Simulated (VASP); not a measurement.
# Zn (a cell with a defect) in VASP: a series of runs

Zn (a cell with a defect) is run at these levels: PBE+D3(BJ); tasks: single point.

Everything below comes from runs of VASP 6.6.1. Logs are shortened: lines on timing, memory, paths and dates and some standing lists are left out, and cuts for length are marked.

### 1 The cell of the first run

The cell holds a defect, 13 atoms: a = 5.320 Å, b = 7.980 Å, c = 4.937 Å, α = 90.00°, β = 90.00°, γ = 120.00°.

### 2 Single point, PBE+D3(BJ)

Input file INCAR:

```
SYSTEM = Zn
ALGO     = Normal         ! electronic algorithm
EDIFF    = 1E-6           ! SCF threshold, eV
ENCUT    = 520            ! plane-wave cutoff, eV
GGA      = PE             ! functional
ISIF     = 2              ! what is computed and relaxed
ISMEAR   = -1             ! smearing method
IVDW     = 12             ! dispersion correction
LASPH    = .True.         ! aspherical terms in the spheres
LCHARG   = .True.         ! write CHGCAR
LELF     = .True.         ! ELF
LREAL    = .False.        ! projectors in reciprocal space
LVHAR    = .True.       
LWAVE    = .False.        ! write WAVECAR
NBANDS   = 90             ! bands
NELM     = 100            ! most SCF steps
PREC     = Accurate       ! precision mode
SIGMA    = 0.1            ! smearing width, eV
```

Input file KPOINTS:

```
k-points
0
Gamma
  2 2 2
  0 0 0
```

Input file POSCAR:

```
Zn
1.0
    5.3200000000      0.0000000000      0.0000000000
   -3.9900000000      6.9108830000      0.0000000000
    0.0000000000      0.0000000000      4.9369600000
Zn
13
Direct
    0.0286298034     -0.0329046230      0.0053879310
    0.0749419401      0.1624539151      0.3930759010
    0.0485223354      0.3584057204     -0.0451492416
    0.2624628294      0.5896496873      0.5019283122
    0.0575757334      0.6511034842     -0.0635208711
   -0.0077553820      0.7839953303      0.4382656534
    0.4862735022     -0.0253947289      0.0749449054
    0.7855023168      0.3267599813      0.3234176497
    0.5036043271      0.3589411078      0.0364394283
    0.5304728967      0.4444149901      0.5738146552
    0.5503107181      0.6589606567      0.0636018927
    0.6746324156      0.9153244238      0.6697036233
    0.5011087556      0.1441349825      0.6861509917
```

Potentials or basis: VASP PAW PBE potentials, release 64 (Zn).

Started as:

```console
> cat potpaw_PBE.64/Zn/POTCAR > POTCAR
> mpirun -np 1 vasp_std > vasp.out
```

OUTCAR:

```text
SYSTEM = Zn
   EDIFF = 1E-6
   ENCUT = 520
   GGA = PE
   ISIF = 2
   ISMEAR = -1
   IVDW = 12
   LASPH = .True.
   LREAL = .False.
   NELM = 100
   PREC = Accurate
 IVDW          = 12

 ion  position               nearest neighbor table
   1  0.029  0.967  0.005-  12 2.38   2 2.40   7 2.43  11 2.52   6 2.54   5 2.62  13 2.69   9 2.88
                             7 2.94
   2  0.075  0.162  0.393-   1 2.40  12 2.47   8 2.50  10 2.51   9 2.68   3 2.71  13 2.75   6 2.83

   3  0.049  0.358  0.955-   8 2.23   5 2.31   9 2.45  11 2.60   2 2.71   4 2.76  13 2.86   9 2.93
                            10 2.97
   4  0.262  0.590  0.502-  10 2.27   8 2.51  11 2.55  12 2.56   5 2.56   6 2.61   3 2.76
   5  0.058  0.651  0.936-   3 2.31   7 2.54   4 2.56   1 2.62  11 2.67   9 2.74   6 2.77   6 2.78
                            11 2.80   8 2.95  10 3.03
   6  0.992  0.784  0.438-   1 2.54   4 2.61  12 2.65  10 2.68  11 2.76   5 2.77   5 2.78   2 2.83
                             7 2.91
   7  0.486  0.975  0.075-  13 2.33  12 2.39   1 2.43   5 2.54  11 2.71   8 2.73   6 2.91   1 2.94
                             9 3.03
   8  0.786  0.327  0.323-   9 2.17   3 2.23  13 2.33  10 2.35   2 2.50   4 2.51   7 2.73   5 2.95

   9  0.504  0.359  0.036-   8 2.17  11 2.28  10 2.37  13 2.43   3 2.45   2 2.68  10 2.73   5 2.74
                             1 2.88   3 2.93   7 3.03
  10  0.530  0.444  0.574-   4 2.27   8 2.35   9 2.37  13 2.39   2 2.51   6 2.68   9 2.73  11 2.93
                             3 2.97  11 3.02   5 3.03
  11  0.550  0.659  0.064-   9 2.28   1 2.52   4 2.55   3 2.60  12 2.66   5 2.67   7 2.71   6 2.76
                             5 2.80  10 2.93  10 3.02
  12  0.675  0.915  0.670-   1 2.38   7 2.39  13 2.42   2 2.47   4 2.56   6 2.65  11 2.66
  13  0.501  0.144  0.686-   7 2.33   8 2.33  10 2.39  12 2.42   9 2.43   1 2.69   2 2.75   3 2.86

  LATTYP: Found a simple monoclinic cell.
 ALAT       =     5.3200000000
 B/A-ratio  =     0.9280000000
 C/A-ratio  =     1.3228757068
 COS(beta)  =    -0.1889822292

  Lattice vectors:

 A1 = (   5.3200000000,   0.0000000000,   0.0000000000)
 A2 = (   0.0000000000,   0.0000000000,   4.9369600000)
 A3 = (  -1.3300000000,  -6.9108830000,   0.0000000000)

Analysis of symmetry for initial positions (statically):
=====================================================================
 Subroutine PRICEL returns:
 Original cell was already a primitive cell.

 Routine SETGRP: Setting up the symmetry group for a
 simple monoclinic supercell.

 Subroutine GETGRP returns: Found  1 space group operations
 (whereof  1 operations were pure point group operations)
 out of a pool of  4 trial point group operations.

The static configuration has the point symmetry C_1 .

Analysis of symmetry for dynamics (positions and initial velocities):
=====================================================================
 Subroutine PRICEL returns:
 Original cell was already a primitive cell.

 Routine SETGRP: Setting up the symmetry group for a
 simple monoclinic supercell.

 Subroutine GETGRP returns: Found  1 space group operations
 (whereof  1 operations were pure point group operations)
 out of a pool of  4 trial point group operations.

The dynamic configuration has the point symmetry C_1 .

 Subroutine INISYM returns: Found  1 space group operations
 (whereof  1 operations are pure point group operations),
 and found     1 'primitive' translations

----------------------------------------------------------------------------------------

                                     Primitive cell

  volume of cell :     181.5118

  direct lattice vectors                    reciprocal lattice vectors
     5.320000000  0.000000000  0.000000000     0.187969925  0.108524482  0.000000000
    -3.990000000  6.910883000  0.000000000     0.000000000  0.144699310  0.000000000
     0.000000000  0.000000000  4.936960000     0.000000000  0.000000000  0.202553798

  length of vectors
     5.320000000  7.980000241  4.936960000     0.217048971  0.144699310  0.202553798

[... 42 lines left out ...]
   EFERMI_NEDOS =   21; number of points for ismear=-14 and -15
   IALGO  =     38    algorithm
   IMIX   =      4    mixing-type and parameters
     AMIX     =   0.40;   BMIX     =  1.00
     AMIX_MAG =   1.60;   BMIX_MAG =  1.00
  volume/ion in A,a.u.               =      13.96        94.22
  Fermi-wavevector in a.u.,A,eV,Ry     =   1.556496  2.941352 32.962574  2.422681
  Thomas-Fermi vector in A             =   2.660284
   LORBIT       =      0    0 simple, 1 ext, 2 COOP (PROOUT), +10 PAW based schemes
   GGA     = PE    functional components
   LHFCALC =     F    Hartree Fock is set to
   AEXX    =    0.0000 exact exchange contribution
   IVDW    =    12    specifies the selected vdW correction
   LEPSILON=     F    determine dielectric tensor
   LRPA    =     F    only Hartree local field effects (RPA)
 non-spin polarized calculation
  energy-cutoff  :      520.00
  volume of cell :      181.51
 maximum number of plane-waves:      4912
 NGX is ok and might be reduce to    40
   NGX = 19   NGY = 29   NGZ = 19

 number of electron     156.0000004 magnetization

 Free energy of the ion-electron system (eV)
  ---------------------------------------------------
  ext. energy  EPLUGINS =         0.00000000
  ---------------------------------------------------
  free energy    TOTEN  =       -10.97286218 eV

  energy without entropy =      -10.86278383  energy(sigma->0) =      -10.91782301

 E-fermi :   3.4307     XC(G=0): -11.9490

 val. band max:        3.3621292745   @ k =   0.0000   0.0000   0.0000
 cond. band min:       3.6257721154   @ k =   0.0000   0.5000   0.5000
 fundamental gap:      0.2636428409
 Fermi energy:         3.4307329670

 k-point     1 :       0.0000    0.0000    0.0000
  band No.  band energies     occupation
      1      -7.5496      2.00000
      2      -5.6246      2.00000
      3      -5.5741      2.00000
      4      -5.5292      2.00000
      5      -5.3838      2.00000
      6      -5.2596      2.00000
[... 733 lines left out ...]
     89       8.9081      0.00000
     90       9.2300      0.00000

------------------------ aborting loop because EDIFF is reached ----------------------------------------

 Edisp (eV)   -5.72245

 E8    (eV) :    -2.4119

  FORCE on cell =-STRESS in cart. coord.  units (eV):
  Direction    XX          YY          ZZ          XY          YZ          ZX
  --------------------------------------------------------------------------------------
  -------------------------------------------------------------------------------------
  Total      12.11018    13.25516    22.83740    -2.55473    -0.30014     0.44300
  in kB     106.89472   117.00132   201.58231   -22.55021    -2.64933     3.91027
  external pressure =      141.83 kB  Pullay stress =        0.00 kB

 VOLUME and BASIS-vectors are now :
 -----------------------------------------------------------------------------
  energy-cutoff  :      520.00
  volume of cell :      181.51
      direct lattice vectors                 reciprocal lattice vectors
     5.320000000  0.000000000  0.000000000     0.187969925  0.108524482  0.000000000
    -3.990000000  6.910883000  0.000000000     0.000000000  0.144699310  0.000000000
     0.000000000  0.000000000  4.936960000     0.000000000  0.000000000  0.202553798

 POSITION                                       TOTAL-FORCE (eV/Angst)
 -----------------------------------------------------------------------------------
     -3.70640      6.68348      0.02660        -0.001777      0.141941     -0.469552
     -0.24950      1.12270      1.94060         0.008169     -0.074914      0.544209
     -1.17190      2.47690      4.71406         0.968161     -1.283037     -1.893419
     -0.95640      4.07500      2.47800        -1.252609      0.790717     -0.133996
     -2.29160      4.49970      4.62336        -0.898853      0.944800     -0.079048
      2.15060      5.41810      2.16370         0.133016      0.268124      0.313356
     -1.30170      6.73538      0.37000         0.831237     -0.329387      2.215088
      2.87510      2.25820      1.59670         1.539606     -0.486570      2.016713
      1.24700      2.48060      0.17990        -0.827946     -0.899316     -0.436076
      1.04890      3.07130      2.83290         0.395426      1.082846     -0.205691
      0.29840      4.55400      0.31400        -0.341261      1.448010      0.058856
     -0.06310      6.32570      3.30630        -0.051435     -0.644372     -1.302457
      2.09080      0.99610      3.38750        -0.501733     -0.958842     -0.627984
 -----------------------------------------------------------------------------------
    total drift:                                0.000332      0.000686      0.000911

  FREE ENERGIE OF THE ION-ELECTRON SYSTEM (eV)
  ---------------------------------------------------
  free  energy   TOTEN  =       -16.6953085896 eV

  energy  without entropy=      -16.5852302437  energy(sigma->0) =      -16.64026942
```

Run time: 82 s. Hardware: 1 thread of Intel Xeon 6975P-C (Granite Rapids), shared host; peak memory 0.33 GiB.

Results:

```
Free energy                : -16.6953 eV
Pressure                   : 14.2 GPa
Largest force              : 2.583 eV/Å
Band gap on the k mesh     : zero (bands 78 and 79 overlap by 3.52 eV)
Dispersion energy per atom : -0.440 eV
```

Forces on the atoms (eV/Å):
```
Zn  -0.002  0.142 -0.470
Zn   0.008 -0.075  0.544
Zn   0.968 -1.283 -1.893
Zn  -1.253  0.791 -0.134
Zn  -0.899  0.945 -0.079
Zn   0.133  0.268  0.313
Zn   0.831 -0.329  2.215
Zn   1.540 -0.487  2.017
Zn  -0.828 -0.899 -0.436
Zn   0.395  1.083 -0.206
Zn  -0.341  1.448  0.059
Zn  -0.051 -0.644 -1.302
Zn  -0.502 -0.959 -0.628
```

Levels at points of the mesh, in eV from the Fermi level:
| k point | band 74 | band 75 | band 76 | band 77 | band 78 | band 79 | band 80 | band 81 |
| --- | --- | --- | --- | --- | --- | --- | --- | --- |
| (0.00, 0.00, 0.00) | -2.28 | -0.84 | -0.69 | -0.32 | -0.07 | 0.26 | 0.74 | 1.48 |
| (0.50, 0.00, 0.00) | -1.66 | -1.29 | -1.08 | -0.88 | -0.83 | -0.53 | -0.30 | 0.30 |
| (0.00, 0.50, 0.00) | -2.66 | -2.50 | -2.29 | -2.18 | 0.31 | 0.75 | 1.15 | 1.74 |
| (0.50, 0.50, 0.00) | -2.11 | -1.97 | -0.20 | -0.08 | 0.35 | 0.97 | 1.01 | 1.43 |
| (0.00, 0.00, 0.50) | -2.72 | -2.53 | -1.85 | -1.05 | -0.82 | -0.44 | 1.44 | 2.12 |
| (0.50, 0.00, 0.50) | -1.59 | -1.14 | -0.79 | -0.12 | 0.96 | 1.23 | 1.56 | 2.34 |
| (0.00, 0.50, 0.50) | -2.29 | -2.01 | -1.78 | -1.28 | -0.63 | -0.33 | -0.15 | 0.20 |
| (0.50, 0.50, 0.50) | -3.34 | -3.20 | -2.66 | -2.58 | 3.00 | 3.29 | 3.76 | 3.82 |

Caveat: the k points lie up to 0.64 Å⁻¹ apart, too coarse for converged energies and pressures of a metal; the atoms stand as in a frame of molecular dynamics.

### 3 Single point, PBE+D3(BJ)

Input file INCAR:

```
SYSTEM = Zn
ALGO = Normal
EDIFF = 1E-7
ENCUT = 520
GGA = PE
ISIF = 2
ISMEAR = -1
IVDW = 12
LASPH = .TRUE.
LCHARG = .FALSE.
LREAL = .FALSE.
LWAVE = .FALSE.
NBANDS = 90
NELM = 80
PREC = Accurate
SIGMA = 0.1
```

Input file KPOINTS:

```
k-points
0
G
  2 2 2
  0 0 0
```

Input file POSCAR:

```
Zn
1.0
    5.3200000000      0.0000000000      0.0000000000
   -3.9900000000      6.9108830000      0.0000000000
    0.0000000000      0.0000000000      4.9369600000
Zn
13
Direct
    0.0641139141     -0.0659684153     -0.0763425266
    0.0828160124      0.1447571895      0.3427615375
    0.0921325216      0.3292343395     -0.1728796668
    0.2005692534      0.6402076261      0.4572246889
    0.0266786525      0.6447945943     -0.0772945294
   -0.0241555201      0.8313264745      0.3994766010
    0.5457386601     -0.0107945685      0.2359954304
    0.8422475965      0.3138238630      0.3761626588
    0.4901935679      0.3449197447      0.0889616282
    0.5626086809      0.4955083164      0.5817750194
    0.5210177597      0.6862943563      0.1111412691
    0.6231693566      0.8570829516      0.6880955082
    0.4691813857      0.1246729253      0.7029832123
```

Potentials or basis: VASP PAW PBE potentials, release 64 (Zn).

Started as:

```console
> cat potpaw_PBE.64/Zn/POTCAR > POTCAR
> mpirun -np 1 vasp_std > vasp.out
```

It took 82 s on 1 thread of Intel Xeon 6975P-C (Granite Rapids), shared host; peak memory 0.33 GiB.

The run converged. Its results:

```
Free energy                : -16.9487 eV
Pressure                   : 13.8 GPa
Largest force              : 2.249 eV/Å
Band gap on the k mesh     : zero (bands 78 and 79 overlap by 3.51 eV)
Dispersion energy per atom : -0.440 eV
```

Forces in eV/Å, atoms in the order of the input:
```
Zn  -1.620  1.065  0.902
Zn   0.312  0.414  0.528
Zn  -0.980 -0.373  0.294
Zn  -0.423 -0.796  0.406
Zn   0.634 -2.091  0.535
Zn   0.590 -0.939  0.462
Zn  -0.774 -0.136 -0.958
Zn  -0.623  1.205 -0.394
Zn   0.996  0.725 -0.771
Zn   0.322 -0.104 -0.136
Zn   1.038 -1.034 -0.825
Zn  -0.459  0.865  0.388
Zn   0.986  1.198 -0.432
```

Stress tensor (GPa, compression positive):
```
 9.70  1.82 -1.91
 1.82 15.82 -0.50
-1.91 -0.50 15.85
```

Levels at points of the mesh, in eV from the Fermi level:
```csv
k point,band 73,band 74,band 75,band 76,band 77,band 78,band 79,band 80,band 81,band 82
"(0.00, 0.00, 0.00)",-3.00,-2.19,-0.66,-0.54,-0.34,0.04,0.22,0.98,1.43,1.78
"(0.50, 0.00, 0.00)",-2.14,-1.34,-1.20,-1.12,-0.92,-0.63,-0.59,-0.28,0.61,1.93
"(0.00, 0.50, 0.00)",-2.83,-2.74,-2.36,-2.30,-2.10,0.21,1.00,1.47,1.58,2.23
"(0.50, 0.50, 0.00)",-2.43,-2.13,-1.93,-0.23,0.02,0.82,0.94,1.27,1.60,1.83
"(0.00, 0.00, 0.50)",-2.89,-2.66,-2.27,-1.40,-1.19,-0.94,-0.30,1.54,2.05,2.39
"(0.50, 0.00, 0.50)",-5.19,-1.78,-1.13,-0.54,-0.17,0.46,1.61,2.11,2.41,2.99
"(0.00, 0.50, 0.50)",-2.34,-2.00,-1.79,-1.56,-1.25,-0.76,-0.60,-0.30,0.04,1.58
"(0.50, 0.50, 0.50)",-4.07,-3.58,-3.01,-2.43,-2.33,2.91,3.09,3.40,3.67,4.02
```

Caveat: the k points lie up to 0.64 Å⁻¹ apart, too coarse for converged energies and pressures of a metal; the atoms stand as in a frame of molecular dynamics.

### 4 Single point, PBE+D3(BJ)

Input file INCAR:

```
PREC     = Accurate       # precision mode
ENCUT    = 520            # plane-wave cutoff, eV
EDIFF    = 1E-6           # SCF threshold, eV
ISMEAR   = -1             # smearing method
SIGMA    = 0.1            # smearing width, eV
LREAL    = False          # projectors in reciprocal space
LASPH    = True           # aspherical terms in the spheres
NELM     = 60             # most SCF steps
ALGO     = Normal         # electronic algorithm
ISIF     = 2              # what is computed and relaxed
LWAVE    = False          # write WAVECAR
LCHARG   = False          # write CHGCAR
GGA      = PE             # functional
IVDW     = 12             # dispersion correction
NBANDS   = 90             # bands
```

Input file KPOINTS:

```
regular mesh
0
Gamma
  2 2 2
```

Input file POSCAR:

```
Zn
1.0
    5.3200000000      0.0000000000      0.0000000000
   -3.9900000000      6.9108830000      0.0000000000
    0.0000000000      0.0000000000      4.9369600000
Zn
13
Direct
    0.0493958872     -0.0411814236     -0.0939241963
    0.1417926013      0.1583299848      0.3283397070
    0.0561597507      0.2373358079     -0.2375348393
    0.1414687426      0.6534620829      0.4146681359
   -0.0489124940      0.5983171760     -0.0443187711
   -0.0515915724      0.8410357982      0.4187597226
    0.5516240684     -0.0007669063      0.2862692831
    0.8848432847      0.3468587154      0.3796263288
    0.5502513792      0.3513878038      0.0766058465
    0.6001145298      0.5255913029      0.5802963767
    0.5267711088      0.6550682453      0.1286216619
    0.5704394645      0.8505859526      0.7198154330
    0.5239442381      0.1598203876      0.7008158867
```

Started as:

```console
> cat potpaw_PBE.64/Zn/POTCAR > POTCAR
> mpirun -np 1 vasp_std > vasp.out
```

Wall time 80 s (1 thread of Intel Xeon 6975P-C (Granite Rapids), shared host); peak memory 0.33 GiB.

It converged, with:

```
Free energy                : -15.7288 eV
Pressure                   : 17.1 GPa
Largest force              : 3.579 eV/Å
Band gap on the k mesh     : zero (bands 78 and 79 overlap by 3.49 eV)
Dispersion energy per atom : -0.439 eV
```

Forces in eV/Å, atoms in the order of the input:
```
Zn   0.772 -1.199  1.156
Zn  -0.315  0.924 -0.698
Zn  -0.491  1.264  1.460
Zn   2.081  1.537  1.105
Zn   2.284  2.371 -1.405
Zn  -0.768  0.706  0.166
Zn  -0.183 -0.327 -1.582
Zn   0.895 -1.754 -0.713
Zn  -1.643 -1.631 -0.163
Zn  -0.859 -1.002  0.373
Zn  -0.680 -0.077 -0.806
Zn  -0.857 -0.412  0.723
Zn  -0.236 -0.401  0.386
```

Stress tensor (GPa, compression positive):
```
 9.09  1.51 -1.83
 1.51 22.68 -1.58
-1.83 -1.58 19.59
```

Levels at points of the mesh, in eV from the Fermi level:
```
           k point  band 75  band 76  band 77  band 78  band 79  band 80
(0.00, 0.00, 0.00)    -0.86    -0.49    -0.33    -0.18     0.11     1.13
(0.50, 0.00, 0.00)    -1.39    -1.01    -0.71    -0.64    -0.43    -0.16
(0.00, 0.50, 0.00)    -2.34    -2.25    -2.02     0.30     0.68     1.35
(0.50, 0.50, 0.00)    -1.73    -0.41     0.16     0.52     0.86     1.46
(0.00, 0.00, 0.50)    -1.85    -1.43    -1.21    -0.84    -0.24     1.21
(0.50, 0.00, 0.50)    -1.22    -0.62    -0.15     0.25     1.45     2.43
(0.00, 0.50, 0.50)    -1.85    -1.55    -1.46    -0.62    -0.48    -0.18
(0.50, 0.50, 0.50)    -3.15    -2.26    -2.19     3.01     3.15     3.26
```

Caveat: the k points lie up to 0.64 Å⁻¹ apart, too coarse for converged energies and pressures of a metal; the atoms stand as in a frame of molecular dynamics.

### 5 Summary

```csv
cell,gap on the mesh (eV),pressure (GPa),largest force (eV/Å)
"as given, atomic positions A",none,14.2,2.58
"as given, atomic positions B",none,13.8,2.25
"as given, atomic positions C",none,17.1,3.58
```

Alike in all rows: task single point; level PBE+D3(BJ); potentials or basis VASP PAW PBE potentials, release 64 (Zn); no spin polarisation; k mesh 2 × 2 × 2; cutoff (eV) 520; smearing fermi-dirac 0.1 eV.

Caveats: all runs use coarse meshes; the atoms stand as in a frame of molecular dynamics.

Total energies depend on the potentials used, so only differences within one code and one set of settings carry meaning.
